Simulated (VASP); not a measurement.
# SrSi2Pd2 (I4/mmm) in VASP: single point with r2SCAN

Aim: the single point of SrSi2Pd2 with r2SCAN.

Everything below comes from runs of VASP 6.6.1. Logs are shortened: lines on timing, memory, paths and dates and some standing lists are left out, and cuts for length are marked.

### 1 The cell of the first run

The structure is tetragonal, space group I4/mmm (No. 139). The conventional cell has a = 4.221 Å, b = 4.221 Å, c = 10.001 Å, α = 90.00°, β = 90.00°, γ = 90.00°. Within 3.3 Å of Pd (site symmetry -4m2) lie 4 Si at 2.46 Å and 4 Pd at 2.98 Å and 4 Sr at 3.27 Å. Si (site symmetry 4mm) has 4 Pd at 2.46 Å and 1 Si at 2.48 Å and 4 Sr at 3.23 Å within 3.3 Å. Sr (site symmetry 4/mmm) has 10 Si at 3.23 to 3.76 Å and 8 Pd at 3.27 Å and 4 Sr at 4.22 Å within 4.3 Å.

### 2 Single point, r2SCAN

The input, POSCAR:

```
SrSi2Pd2
1.0
    0.0000000000      4.2212250000     -0.0000002110
    4.2212250000      0.0000000000     -0.0000002110
    2.1106122500      2.1106122500     -5.0005432110
Pd Si Sr
2 2 1
Direct
    0.7500000000      0.2500000000      0.5000000000
    0.2500000000      0.7500000000      0.5000000000
    0.3757959917      0.3757959917      0.2484080165
    0.6242040083      0.6242040083      0.7515919835
    0.0000000000      0.0000000000      0.0000000000
```

The input, INCAR.step1:

```
ALGO = Normal
EDIFF = 1E-5
ENCUT = 550
GGA = PE
GGA_COMPAT = F
ISMEAR = 1
LASPH = T
LCHARG = F
LREAL = F
LWAVE = T
NBANDS = 27
NELM = 120
PREC = Accurate
SIGMA = 0.1958
```

The input, INCAR.step2:

```
ALGO = Normal
EDIFF = 1E-6
ENCUT = 550
GGA_COMPAT = F
ISIF = 2
ISMEAR = 1
ISTART = 1
LASPH = T
LCHARG = F
LMIXTAU = T
LREAL = F
LWAVE = F
METAGGA = R2SCAN
NBANDS = 27
NELM = 120
PREC = Accurate
SIGMA = 0.1958
```

The input, KPOINTS:

```
k-points
0
Gamma
  7 7 7
```

Potentials or basis: VASP PAW PBE potentials, release 64 (Pd, Si, Sr_sv).

Launch:

```console
$ cat potpaw_PBE.64/Pd/POTCAR potpaw_PBE.64/Si/POTCAR potpaw_PBE.64/Sr_sv/POTCAR > POTCAR
$ cp INCAR.step1 INCAR
$ mpirun -np 1 vasp_std > vasp.out
$ cp INCAR.step2 INCAR
$ mpirun -np 1 vasp_std > vasp.out
```

OUTCAR:

```text
EDIFF = 1E-6
   ENCUT = 550
   ISIF = 2
   ISMEAR = 1
   ISTART = 1
   LASPH = T
   LREAL = F
   METAGGA = R2SCAN
   NELM = 120
   PREC = Accurate

 ion  position               nearest neighbor table
   1  0.750  0.250  0.500-   3 2.46   4 2.46   4 2.46   3 2.46   2 2.98   2 2.98   2 2.98   2 2.98
                             5 3.27   5 3.27   5 3.27   5 3.27
   2  0.250  0.750  0.500-   3 2.46   4 2.46   4 2.46   3 2.46   1 2.98   1 2.98   1 2.98   1 2.98
                             5 3.27   5 3.27   5 3.27   5 3.27
   3  0.376  0.376  0.248-   2 2.46   1 2.46   1 2.46   2 2.46   4 2.48   5 3.23   5 3.23   5 3.23
                             5 3.23   5 3.76
   4  0.624  0.624  0.752-   2 2.46   1 2.46   1 2.46   2 2.46   3 2.48   5 3.23   5 3.23   5 3.23
                             5 3.23   5 3.76
   5  0.000  0.000  0.000-   3 3.23   4 3.23   4 3.23   4 3.23   3 3.23   3 3.23   4 3.23   3 3.23
                             2 3.27   1 3.27   2 3.27   1 3.27   1 3.27   2 3.27   2 3.27   1 3.27

  LATTYP: Found a body centered tetragonal cell.
 ALAT       =     4.2212250000
 C/A-ratio  =     2.3692378397

  Lattice vectors:

 A1 = (  -2.1106122500,   2.1106127500,   5.0005430000)
 A2 = (   2.1106127500,  -2.1106122500,   5.0005430000)
 A3 = (   2.1106122500,   2.1106122500,  -5.0005432110)

Analysis of symmetry for initial positions (statically):
=====================================================================
 Subroutine PRICEL returns:
 Original cell was already a primitive cell.

 Routine SETGRP: Setting up the symmetry group for a
 body centered tetragonal supercell.

 Subroutine GETGRP returns: Found 16 space group operations
 (whereof 16 operations were pure point group operations)
 out of a pool of 16 trial point group operations.

The static configuration has the point symmetry D_4h.

Analysis of symmetry for dynamics (positions and initial velocities):
=====================================================================
 Subroutine PRICEL returns:
 Original cell was already a primitive cell.

 Routine SETGRP: Setting up the symmetry group for a
 body centered tetragonal supercell.

 Subroutine GETGRP returns: Found 16 space group operations
 (whereof 16 operations were pure point group operations)
 out of a pool of 16 trial point group operations.

The dynamic configuration has the point symmetry D_4h.

 Subroutine INISYM returns: Found 16 space group operations
 (whereof 16 operations are pure point group operations),
 and found     1 'primitive' translations

----------------------------------------------------------------------------------------

                                     Primitive cell

  volume of cell :      89.1034

  direct lattice vectors                    reciprocal lattice vectors
     0.000000000  4.221225000 -0.000000211     0.000000005  0.236898062  0.099989129
     4.221225000  0.000000000 -0.000000211     0.236898062  0.000000005  0.099989129
     2.110612250  2.110612250 -5.000543211    -0.000000010 -0.000000010 -0.199978282

  length of vectors
     4.221225000  4.221225000  5.823641519     0.257135213  0.257135213  0.199978282

  position of ions in fractional coordinates (direct lattice)
     0.750000000  0.250000000  0.500000000
     0.250000000  0.750000000  0.500000000
     0.375795992  0.375795992  0.248408017
     0.624204008  0.624204008  0.751591983
     0.000000000  0.000000000  0.000000000

  ion indices of the primitive-cell ions
   primitive index   ion index
                 1           1
                 2           2
                 3           3
                 4           4
                 5           5

----------------------------------------------------------------------------------------

 KPOINTS: k-points

Automatic generation of k-mesh.
 Grid dimensions read from file:
 generate k-points for:    7    7    7

 Generating k-lattice:

  Cartesian coordinates                     Fractional coordinates (reciprocal lattice)
     0.000000001  0.033842580  0.014284161     0.142857143  0.000000000  0.000000000
     0.033842580  0.000000001  0.014284161     0.000000000  0.142857143  0.000000000
    -0.000000001 -0.000000001 -0.028568326     0.000000000  0.000000000  0.142857143

  Length of vectors
     0.036733602  0.036733602  0.028568326

  Shift w.r.t. Gamma in fractional coordinates (k-lattice)
     0.000000000  0.000000000  0.000000000

 Subroutine IBZKPT returns following result:
 ===========================================

 Found     40 irreducible k-points:

 Following reciprocal coordinates:
            Coordinates               Weight
  0.000000  0.000000  0.000000      1.000000
  0.142857 -0.000000  0.000000      8.000000
  0.285714  0.000000  0.000000      8.000000
  0.428571 -0.000000 -0.000000      8.000000
  0.142857  0.142857  0.000000      8.000000
  0.285714  0.142857  0.000000     16.000000
[... 16 lines left out ...]
  0.285714  0.285714  0.142857      8.000000
  0.428571  0.285714  0.142857     16.000000
 [... further k-points ...]
   k-points           NKPTS =     40   k-points in BZ     NKDIM =     40   number of bands    NBANDS=     27
   number of dos      NEDOS =    301   number of ions     NIONS =      5
   total plane-waves  NPLWV =  49152
   dimension x,y,z NGX =    32 NGY =   32 NGZ =   48
   dimension x,y,z NGXF=    64 NGYF=   64 NGZF=   96
   ions per type =               2   2   1
   NGX,Y,Z   is equivalent  to a cutoff of  12.60, 12.60, 13.70 a.u.
   NGXF,Y,Z  is equivalent  to a cutoff of  25.21, 25.21, 27.40 a.u.
 SYSTEM =  unknown system
   PREC   = accura    normal or accurate (medium, high low for compatibility)
   ISTART =      1    job   : 0-new  1-cont  2-samecut
   ICHARG =      0    charge: 1-file 2-atom 10-const
   ISPIN  =      1    spin polarized calculation?
   LNONCOLLINEAR =      F non collinear calculations
   LSORBIT =      F    spin-orbit coupling
   LASPH  =      T    aspherical Exc in radial PAW
   ENCUT  =  550.0 eV  40.42 Ry    6.36 a.u.   8.07  8.07 11.14*2*pi/ulx,y,z
   NELM   =    120;   NELMIN=  2; NELMDL=  0     # of ELM steps
   EDIFF  = 0.1E-05   stopping-criterion for ELM
   LREAL  =      F    real-space projection
   EDIFFG = 0.1E-04   stopping-criterion for IOM
   NSW    =      0    number of steps for IOM
   IBRION =     -1    ionic relax: 0-MD 1-quasi-New 2-CG
   NFREE  =      0    steps in history (QN), initial steepest desc. (CG)
   ISIF   =      2    stress and relaxation
   ISYM   =      2    0-nonsym 1-usesym 2-fastsym
   POTIM  = 0.5000    time-step for ionic-motion
   TEBEG  =    0.0;   TEEND  =   0.0 temperature during run
   PSTRESS=    0.0 pullay stress
   NELECT =      38.0000    total number of electrons
   NUPDOWN=      -1.0000    fix difference up-down
   EMIN   =  10.00;   EMAX   =-10.00  energy-range for DOS
   EFERMI =   0.00;   METHOD = LEGACY
   ISMEAR =     1;   SIGMA  =   0.20  broadening in eV -4-tet -1-fermi 0-gaus
   EFERMI_NEDOS =   21; number of points for ismear=-14 and -15
   IALGO  =     38    algorithm
   IMIX   =      4    mixing-type and parameters
     AMIX     =   0.40;   BMIX     =  1.00
     AMIX_MAG =   1.60;   BMIX_MAG =  1.00
  volume/ion in A,a.u.               =      17.82       120.26
  Fermi-wavevector in a.u.,A,eV,Ry     =   1.232266  2.328646 20.660184  1.518481
  Thomas-Fermi vector in A             =   2.367043
   LORBIT       =      0    0 simple, 1 ext, 2 COOP (PROOUT), +10 PAW based schemes
   METAGGA = R2SCAN    functional components
   LHFCALC =     F    Hartree Fock is set to
   AEXX    =    0.0000 exact exchange contribution
   IVDW    =     0    specifies the selected vdW correction
   LEPSILON=     F    determine dielectric tensor
   LRPA    =     F    only Hartree local field effects (RPA)
 non-spin polarized calculation
 Methfessel and Paxton  Order N= 1 SIGMA  =   0.20
  energy-cutoff  :      550.00
  volume of cell :       89.10
 maximum number of plane-waves:      2634
   NGX = 17   NGY = 17   NGZ = 23

 number of electron      38.0000005 magnetization

 Free energy of the ion-electron system (eV)
  ---------------------------------------------------
  ext. energy  EPLUGINS =         0.00000000
  ---------------------------------------------------
  free energy    TOTEN  =       -82.32712216 eV

  energy without entropy =      -82.32401458  energy(sigma->0) =      -82.32608630

 E-fermi :   7.6253     XC(G=0): -11.8985

 val. band max:        7.6028473953   @ k =   0.4286   0.2857   0.1429
 cond. band min:       7.6372991096   @ k =  -0.1429  -0.4286   0.1429
 fundamental gap:      0.0344517143
 Fermi energy:         7.6253321013

 k-point     1 :       0.0000    0.0000    0.0000
  band No.  band energies     occupation
      1     -28.3189      2.00000
      2      -9.8627      2.00000
      3      -9.7978      2.00000
      4      -9.7978      2.00000
      5      -3.2339      2.00000
      6      -0.4070      2.00000
[... 19 lines left out ...]
     26      13.5659      0.00000
     27      13.6376      0.00000

 k-point     2 :       0.1429   -0.0000    0.0000
  band No.  band energies     occupation
      1     -28.3174      2.00000
      2      -9.8622      2.00000
      3      -9.8397      2.00000
      4      -9.7928      2.00000
      5      -3.0279      2.00000
      6      -0.4168      2.00000
[... 19 lines left out ...]
     26      13.6156      0.00000
     27      13.8131      0.00000

 k-point     3 :       0.2857    0.0000    0.0000
  band No.  band energies     occupation
      1     -28.3140      2.00000
      2      -9.9322      2.00000
      3      -9.8581      2.00000
      4      -9.7814      2.00000
      5      -2.5043      2.00000
      6      -0.4765      2.00000
[... 19 lines left out ...]
     26      14.3929      0.00000
     27      14.4696      0.00000

 k-point     4 :       0.4286   -0.0000   -0.0000
  band No.  band energies     occupation
      1     -28.3113      2.00000
      2     -10.0017      2.00000
      3      -9.8552      2.00000
      4      -9.7723      2.00000
      5      -1.9633      2.00000
      6      -0.6226      2.00000
[... 19 lines left out ...]
     26      13.9395      0.00000
     27      14.7283      0.00000
[... 516 lines left out ...]
      4      -9.7915      2.00000
      5      -2.8013      2.00000
      6      -0.7720      2.00000
[... 19 lines left out ...]
     26      13.4785      0.00000
     27      13.8963      0.00000

 k-point    23 :       0.2857    0.2857    0.1429
  band No.  band energies     occupation
      1     -28.3096      2.00000
      2      -9.9149      2.00000
      3      -9.8834      2.00000
      4      -9.8450      2.00000
      5      -2.1649      2.00000
      6      -0.2487      2.00000
[... 19 lines left out ...]
     26      13.4582      0.00000
     27      14.5317      0.00000

 k-point    24 :       0.4286    0.2857    0.1429
  band No.  band energies     occupation
      1     -28.3070      2.00000
      2      -9.9618      2.00000
      3      -9.8797      2.00000
      4      -9.8407      2.00000
      5      -1.9078      2.00000
      6      -0.2569      2.00000
[... 19 lines left out ...]
     26      14.0347      0.00000
     27      14.6283      0.00000

 [... further k-points ...]
[... 5 lines left out ...]
  --------------------------------------------------------------------------------------
  -------------------------------------------------------------------------------------
  Total        2.9116021      2.9116021      1.5461590      0.0000000     -0.0000001     -0.0000001
  in kB       52.3538283     52.3538283     27.8016505      0.0000000     -0.0000012     -0.0000012
  external PRESSURE =      44.1697690 kB  Pullay stress =       0.0000000 kB

 VOLUME and BASIS-vectors are now :
 -----------------------------------------------------------------------------
  energy-cutoff  :      550.00
  volume of cell :       89.10
      direct lattice vectors                 reciprocal lattice vectors
     0.000000000  4.221225000 -0.000000211     0.000000005  0.236898062  0.099989129
     4.221225000  0.000000000 -0.000000211     0.236898062  0.000000005  0.099989129
     2.110612250  2.110612250 -5.000543211    -0.000000010 -0.000000010 -0.199978282

 POSITION                                       TOTAL-FORCE (eV/Angst)
 -----------------------------------------------------------------------------------
      2.11061      4.22122     -2.50027         0.000000      0.000000     -0.000000
      4.22122      2.11061     -2.50027        -0.000000     -0.000000     -0.000000
      2.11061      2.11061     -1.24218         0.000000      0.000000      0.016681
      4.22122      4.22122     -3.75837        -0.000000     -0.000000     -0.016681
      0.00000      0.00000      0.00000        -0.000000     -0.000000     -0.000000
 -----------------------------------------------------------------------------------
    total drift:                                0.000000     -0.000000      0.000000

  FREE ENERGIE OF THE ION-ELECTRON SYSTEM (eV)
  ---------------------------------------------------
  free  energy   TOTEN  =       -82.3271221628 eV

  energy  without entropy=      -82.3240145835  energy(sigma->0) =      -82.32608630
```

It took 6.2 min on 1 thread of Intel Xeon (Emerald Rapids), shared host; peak memory 0.29 GiB.

Results:

```yaml
Free_energy: -82.3271 eV
Pressure: 4.4 GPa
Largest_force: 0.017 eV/Å
Band_gap_on_the_k_mesh: zero (bands 19 and 20 overlap by 1.65 eV)
```

Forces on the atoms (eV/Å):
```
Pd   0.000  0.000  0.000
Pd   0.000  0.000  0.000
Si   0.000  0.000  0.017
Si   0.000  0.000 -0.017
Sr   0.000  0.000  0.000
```

Stress tensor (GPa, compression positive):
```
5.24 0.00 0.00
0.00 5.24 0.00
0.00 0.00 2.78
```

Caveat: the cell stands under pressure; the PAW data sets were made with another functional, which shifts forces and pressure a little.

The gap in the log of VASP goes by the Fermi energy; the results here count the filled bands.